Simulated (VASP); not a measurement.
Level of theory: PBE GGA, VASP's PBE PAW potentials (set 64) (plane waves; VASP).

VASP input:

### KPOINTS
```
Regular mesh
0
gamma
 5 5 5
0 0 0
```

**INCAR**
```
# general
SYSTEM   =  RuSi
PREC     =  Accurate
ENCUT    =  500   # plane-wave cut-off (eV)
LREAL    =  F   # projection in real space or not
LASPH    =  T

# electronic loop
EDIFF    =  1E-6   # SCF stop (eV)
NELM     =  100
ALGO     =  Normal   # blocked Davidson
LMAXMIX  =  4

# smearing
ISMEAR   =  0   # Gaussian
SIGMA    =  0.05

# functional
GGA      =  PE   # PBE

# ions
IBRION   =  2
NSW      =  40   # most ionic steps
ISIF     =  3   # ions, shape and volume
EDIFFG   =  -0.02
PSTRESS  =  300

# output
LWAVE    =  F
LCHARG   =  F
```

File POSCAR:
```
RuSi
1.0
  4.5678936883   0.0000000000   0.0000000000
  0.0000000000   4.5678936883   0.0000000000
  0.0000000000   0.0000000000   4.5678936883
Si Ru
4 4
Cart
  0.7252884656   1.5586583786   3.0092353097
  3.0092353097   0.7252884656   1.5586583786
  3.8426052227   3.8426052227   3.8426052227
  1.5586583786   3.0092353097   0.7252884656
  3.9398897873   2.9119507451   1.6559429432
  1.6559429432   3.9398897873   2.9119507451
  0.6280039010   0.6280039010   0.6280039010
  2.9119507451   1.6559429432   3.9398897873
```

POTCAR, in this order: Si Ru_pv (PBE.64 set). Program: vasp_std.

Output

### OSZICAR
```
       N       E                     dE             d eps       ncg     rms          rms(c)
DAV:   1     0.743272033497E+03    0.74327E+03   -0.40490E+04   946   0.168E+03
DAV:   2    -0.288255049711E+02   -0.77210E+03   -0.75740E+03   961   0.499E+02
DAV:   3    -0.650602097122E+02   -0.36235E+02   -0.35687E+02  1140   0.983E+01
DAV:   4    -0.657774684196E+02   -0.71726E+00   -0.71544E+00  1116   0.133E+01
DAV:   5    -0.657904249866E+02   -0.12957E-01   -0.12951E-01  1211   0.178E+00    0.398E+01
DAV:   6    -0.632002309764E+02    0.25902E+01   -0.19414E+01  1083   0.258E+01    0.991E+00
DAV:   7    -0.628685904799E+02    0.33164E+00   -0.22691E+00  1061   0.860E+00    0.899E+00
DAV:   8    -0.627740724896E+02    0.94518E-01   -0.32068E-01  1041   0.329E+00    0.748E-01
DAV:   9    -0.627725682780E+02    0.15042E-02   -0.13709E-02  1187   0.595E-01    0.476E-01
DAV:  10    -0.627721262344E+02    0.44204E-03   -0.26427E-03  1073   0.323E-01    0.120E-01
DAV:  11    -0.627720895172E+02    0.36717E-04   -0.26249E-04  1105   0.100E-01    0.570E-02
DAV:  12    -0.627720925568E+02   -0.30396E-05   -0.11261E-05  1060   0.203E-02    0.128E-02
DAV:  13    -0.627720890448E+02    0.35120E-05   -0.20829E-06   596   0.934E-03    0.396E-03
DAV:  14    -0.627720888601E+02    0.18471E-06   -0.33834E-07   557   0.338E-03
   1 F= -.44925360E+02 E0= -.44925356E+02  d E =-.449254E+02
```

### OUTCAR
```
------------------------ aborting loop because EDIFF is reached ----------------------------------------
  FORCE on cell =-STRESS in cart. coord.  units (eV):
  Direction    XX          YY          ZZ          XY          YZ          ZX
  --------------------------------------------------------------------------------------
  Total       17.8051320     17.8051320     17.8051320      0.0000000     -0.0000000     -0.0000000
  in kB      299.3007590    299.3007590    299.3007590      0.0000000     -0.0000000     -0.0000000
  external PRESSURE =      -0.6992410 kB  Pullay stress =     300.0000000 kB
  volume of cell :       95.31
      direct lattice vectors                 reciprocal lattice vectors
     4.567893688  0.000000000  0.000000000     0.218919281  0.000000000  0.000000000
     0.000000000  4.567893688  0.000000000     0.000000000  0.218919281  0.000000000
     0.000000000  0.000000000  4.567893688     0.000000000  0.000000000  0.218919281
 POSITION                                       TOTAL-FORCE (eV/Angst)
 -----------------------------------------------------------------------------------
      0.72529      1.55866      3.00924         0.011252     -0.011252      0.011252
      3.00924      0.72529      1.55866         0.011252      0.011252     -0.011252
      3.84261      3.84261      3.84261        -0.011252     -0.011252     -0.011252
      1.55866      3.00924      0.72529        -0.011252      0.011252      0.011252
      3.93989      2.91195      1.65594        -0.005556      0.005556     -0.005556
      1.65594      3.93989      2.91195        -0.005556     -0.005556      0.005556
      0.62800      0.62800      0.62800         0.005556      0.005556      0.005556
      2.91195      1.65594      3.93989         0.005556     -0.005556     -0.005556
 -----------------------------------------------------------------------------------
    total drift:                               -0.000000      0.000000     -0.000000
  FREE ENERGIE OF THE ION-ELECTRON SYSTEM (eV)
  ---------------------------------------------------
  free  energy   TOTEN  =       -62.7720888601 eV

  energy  without entropy=      -62.7720815020  energy(sigma->0) =      -62.77208518
  enthalpy is  TOTEN    =       -44.9253595930 eV   P V=       17.8467292671

 reached required accuracy - stopping structural energy minimisation
```
(Selected blocks of OUTCAR.)

The compound is RuSi in the B20 structure. It was relaxed first under an external pressure of 30 GPa.
